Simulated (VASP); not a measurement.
# Sc6Pd (Pm-3m) in VASP: single point with PBE

Aim: the single point of Sc6Pd with PBE.

Everything below comes from runs of VASP 6.6.1. Logs are shortened: lines on timing, memory, paths and dates and some standing lists are left out, and cuts for length are marked.

## (1) The cell of the first run

It takes space group Pm-3m (No. 221, cubic). Conventional cell: a = 4.907 Å, b = 4.907 Å, c = 4.907 Å, α = 90.00°, β = 90.00°, γ = 90.00°. Sc (site symmetry 4mm) is surrounded by 5 Sc at 1.96 to 2.09 Å. Pd (site symmetry m-3m) is surrounded by 24 Sc at 3.61 Å.

The cell was built by a generator and needn't be a form met in nature.

## (2) Single point, PBE (species swapped into the SmB6 type (Pm-3m, No. 221))

Contents of INCAR:

```
PREC = Accurate
ENCUT = 520
EDIFF = 1E-6
ISMEAR = 0
SIGMA = 0.1
LREAL = False
LASPH = True
NELM = 100
ALGO = Normal
ISIF = 2
LWAVE = False
LCHARG = True
GGA = PE
LELF = True
LVHAR = True
NBANDS = 47
```

Contents of KPOINTS:

```
Automatic mesh
0
Gamma
  4 4 4
```

Contents of POSCAR:

```
Sc6Pd
1.0
    4.9070449900      0.0000000000      0.0000000000
    0.0000000000      4.9070449900      0.0000000000
    0.0000000000      0.0000000000      4.9070449900
Sc Pd
6 1
Direct
    0.1994443700      0.5000000000      0.5000000000
    0.5000000000      0.5000000000      0.8005556300
    0.5000000000      0.5000000000      0.1994443700
    0.5000000000      0.1994443700      0.5000000000
    0.5000000000      0.8005556300      0.5000000000
    0.8005556300      0.5000000000      0.5000000000
    0.0000000000      0.0000000000      0.0000000000
```

Potentials or basis: VASP PAW PBE potentials, release 64 (Sc_sv, Pd).

Command:

```bash
$ cat potpaw_PBE.64/Sc_sv/POTCAR potpaw_PBE.64/Pd/POTCAR > POTCAR
$ mpirun -np 1 vasp_std > vasp.out
```

OUTCAR:

```text
PREC = Accurate
   ENCUT = 520
   EDIFF = 1E-6
   ISMEAR = 0
   LREAL = False
   LASPH = True
   NELM = 100
   ISIF = 2
   GGA = PE

 ion  position               nearest neighbor table
   1  0.199  0.500  0.500-   6 1.96   3 2.09   4 2.09   5 2.09   2 2.09   6 2.95
   2  0.500  0.500  0.801-   3 1.96   1 2.09   4 2.09   5 2.09   6 2.09   3 2.95
   3  0.500  0.500  0.199-   2 1.96   1 2.09   4 2.09   5 2.09   6 2.09   2 2.95
   4  0.500  0.199  0.500-   5 1.96   2 2.09   3 2.09   1 2.09   6 2.09   5 2.95
   5  0.500  0.801  0.500-   4 1.96   2 2.09   3 2.09   1 2.09   6 2.09   4 2.95
   6  0.801  0.500  0.500-   1 1.96   2 2.09   3 2.09   4 2.09   5 2.09   1 2.95
   7  0.000  0.000  0.000-

  LATTYP: Found a simple cubic cell.
 ALAT       =     4.9070449900

  Lattice vectors:

 A1 = (   4.9070449900,   0.0000000000,   0.0000000000)
 A2 = (   0.0000000000,   4.9070449900,   0.0000000000)
 A3 = (   0.0000000000,   0.0000000000,   4.9070449900)

Analysis of symmetry for initial positions (statically):
=====================================================================
 Subroutine PRICEL returns:
 Original cell was already a primitive cell.

 Routine SETGRP: Setting up the symmetry group for a
 simple cubic supercell.

 Subroutine GETGRP returns: Found 48 space group operations
 (whereof 48 operations were pure point group operations)
 out of a pool of 48 trial point group operations.

The static configuration has the point symmetry O_h .

Analysis of symmetry for dynamics (positions and initial velocities):
=====================================================================
 Subroutine PRICEL returns:
 Original cell was already a primitive cell.

 Routine SETGRP: Setting up the symmetry group for a
 simple cubic supercell.

 Subroutine GETGRP returns: Found 48 space group operations
 (whereof 48 operations were pure point group operations)
 out of a pool of 48 trial point group operations.

The dynamic configuration has the point symmetry O_h .

 Subroutine INISYM returns: Found 48 space group operations
 (whereof 48 operations are pure point group operations),
 and found     1 'primitive' translations

----------------------------------------------------------------------------------------

                                     Primitive cell

  volume of cell :     118.1572

[... 86 lines left out ...]
   NSW    =      0    number of steps for IOM
   IBRION =     -1    ionic relax: 0-MD 1-quasi-New 2-CG
   NFREE  =      0    steps in history (QN), initial steepest desc. (CG)
   ISIF   =      2    stress and relaxation
   ISYM   =      2    0-nonsym 1-usesym 2-fastsym
   POTIM  = 0.5000    time-step for ionic-motion
   TEBEG  =    0.0;   TEEND  =   0.0 temperature during run
   PSTRESS=    0.0 pullay stress
   NELECT =      76.0000    total number of electrons
   NUPDOWN=      -1.0000    fix difference up-down
   EMIN   =  10.00;   EMAX   =-10.00  energy-range for DOS
   EFERMI =   0.00;   METHOD = LEGACY
   ISMEAR =     0;   SIGMA  =   0.10  broadening in eV -4-tet -1-fermi 0-gaus
   EFERMI_NEDOS =   21; number of points for ismear=-14 and -15
   IALGO  =     38    algorithm
   IMIX   =      4    mixing-type and parameters
     AMIX     =   0.40;   BMIX     =  1.00
     AMIX_MAG =   1.60;   BMIX_MAG =  1.00
  volume/ion in A,a.u.               =      16.88       113.91
  Fermi-wavevector in a.u.,A,eV,Ry     =   1.413164  2.670493 27.171288  1.997033
  Thomas-Fermi vector in A             =   2.534838
   LORBIT       =      0    0 simple, 1 ext, 2 COOP (PROOUT), +10 PAW based schemes
   GGA     = PE    functional components
   LHFCALC =     F    Hartree Fock is set to
   AEXX    =    0.0000 exact exchange contribution
   IVDW    =     0    specifies the selected vdW correction
   LEPSILON=     F    determine dielectric tensor
   LRPA    =     F    only Hartree local field effects (RPA)
 non-spin polarized calculation
 Gauss-broadening in eV      SIGMA  =   0.10
  energy-cutoff  :      520.00
  volume of cell :      118.16
 maximum number of plane-waves:      3197
   NGX = 19   NGY = 19   NGZ = 19

 number of electron      76.0000000 magnetization

 Free energy of the ion-electron system (eV)
  ---------------------------------------------------
  ext. energy  EPLUGINS =         0.00000000
  ---------------------------------------------------
  free energy    TOTEN  =       -10.88630836 eV

  energy without entropy =      -10.85717006  energy(sigma->0) =      -10.87173921

 E-fermi :   5.7094     XC(G=0): -11.0446

 val. band max:        5.6945075890   @ k =   0.5000   0.0000   0.0000
 cond. band min:       5.7851084713   @ k =   0.5000   0.2500   0.2500
 fundamental gap:      0.0906008823
 Fermi energy:         5.7094349762

 k-point     1 :       0.0000    0.0000    0.0000
  band No.  band energies     occupation
      1     -45.4629      2.00000
      2     -42.8277      2.00000
      3     -42.8277      2.00000
      4     -42.5422      2.00000
      5     -42.5422      2.00000
      6     -42.5422      2.00000
[... 489 lines left out ...]
     46       7.7526      0.00000
     47       7.8362      0.00000

------------------------ aborting loop because EDIFF is reached ----------------------------------------

  FORCE on cell =-STRESS in cart. coord.  units (eV):
  Direction    XX          YY          ZZ          XY          YZ          ZX
  --------------------------------------------------------------------------------------
  -------------------------------------------------------------------------------------
  Total       45.3631577     45.3631577     45.3631577      0.0000000     -0.0000000      0.0000000
  in kB      615.1113502    615.1113502    615.1113502      0.0000000     -0.0000000      0.0000000
  external PRESSURE =     615.1113502 kB  Pullay stress =       0.0000000 kB

 VOLUME and BASIS-vectors are now :
 -----------------------------------------------------------------------------
  energy-cutoff  :      520.00
  volume of cell :      118.16
      direct lattice vectors                 reciprocal lattice vectors
     4.907044990  0.000000000  0.000000000     0.203788635  0.000000000  0.000000000
     0.000000000  4.907044990  0.000000000     0.000000000  0.203788635  0.000000000
     0.000000000  0.000000000  4.907044990     0.000000000  0.000000000  0.203788635

 POSITION                                       TOTAL-FORCE (eV/Angst)
 -----------------------------------------------------------------------------------
      0.97868      2.45352      2.45352        -7.896576     -0.000000      0.000000
      2.45352      2.45352      3.92836        -0.000000     -0.000000      7.896576
      2.45352      2.45352      0.97868         0.000000     -0.000000     -7.896576
      2.45352      0.97868      2.45352        -0.000000     -7.896576      0.000000
      2.45352      3.92836      2.45352         0.000000      7.896576      0.000000
      3.92836      2.45352      2.45352         7.896576      0.000000      0.000000
      0.00000      0.00000      0.00000         0.000000     -0.000000      0.000000
 -----------------------------------------------------------------------------------
    total drift:                                0.000000      0.000000      0.000000

  FREE ENERGIE OF THE ION-ELECTRON SYSTEM (eV)
  ---------------------------------------------------
  free  energy   TOTEN  =       -10.8863083632 eV

  energy  without entropy=      -10.8571700566  energy(sigma->0) =      -10.87173921
```

OSZICAR:

```text
N       E                     dE             d eps       ncg     rms          rms(c)
[... 19 lines left out ...]
DAV:  20    -0.108870337127E+02    0.53462E-04   -0.70974E-06  1080   0.154E-02    0.778E+00
DAV:  21    -0.108870212306E+02    0.12482E-04   -0.36517E-05   880   0.342E-02    0.560E+00
DAV:  22    -0.108867651133E+02    0.25612E-03   -0.13606E-04  1200   0.661E-02    0.326E+00
DAV:  23    -0.108864413063E+02    0.32381E-03   -0.38959E-04  1216   0.986E-02    0.159E+00
DAV:  24    -0.108863269348E+02    0.11437E-03   -0.22196E-04  1296   0.720E-02    0.676E-01
DAV:  25    -0.108863069740E+02    0.19961E-04   -0.84785E-05  1120   0.438E-02    0.260E-01
DAV:  26    -0.108863081287E+02   -0.11547E-05   -0.76281E-06  1056   0.176E-02    0.108E-01
DAV:  27    -0.108863083632E+02   -0.23452E-06   -0.37960E-07   704   0.773E-03
   1 F= -.10886308E+02 E0= -.10871739E+02  d E =-.291383E-01
```

It took 78 s on 1 thread of Intel Xeon Platinum 8559C (Emerald Rapids), shared host; peak memory 0.22 GiB.

Results:

```
Free energy            : -10.8863 eV
Pressure               : 61.5 GPa
Largest force          : 7.897 eV/Å
Band gap on the k mesh : none (metal or under the smearing width)
```

Forces in eV/Å, atoms in the order of the input:
```
Sc  -7.897  0.000  0.000
Sc   0.000  0.000  7.897
Sc   0.000  0.000 -7.897
Sc   0.000 -7.897  0.000
Sc   0.000  7.897  0.000
Sc   7.897  0.000  0.000
Pd   0.000  0.000  0.000
```

Levels at points of the mesh, in eV from the Fermi level:
```tsv
k point	band 36	band 37	band 38	band 39	band 40	band 41
(0.00, 0.00, 0.00)	-0.56	-0.56	0.23	0.23	0.23	0.67
(0.50, 0.00, 0.00)	-0.82	-0.11	-0.07	-0.07	-0.01	0.27
(0.50, 0.50, 0.00)	-1.34	-1.34	-0.20	-0.20	-0.06	0.69
(0.50, 0.50, 0.50)	0.28	0.28	0.37	0.37	0.37	1.05
```

Caveat: the pressure on the cell as given is tens of GPa; forces of over 1 eV/Å show positions far from the minimum, so gaps and moduli don't describe the material at rest.
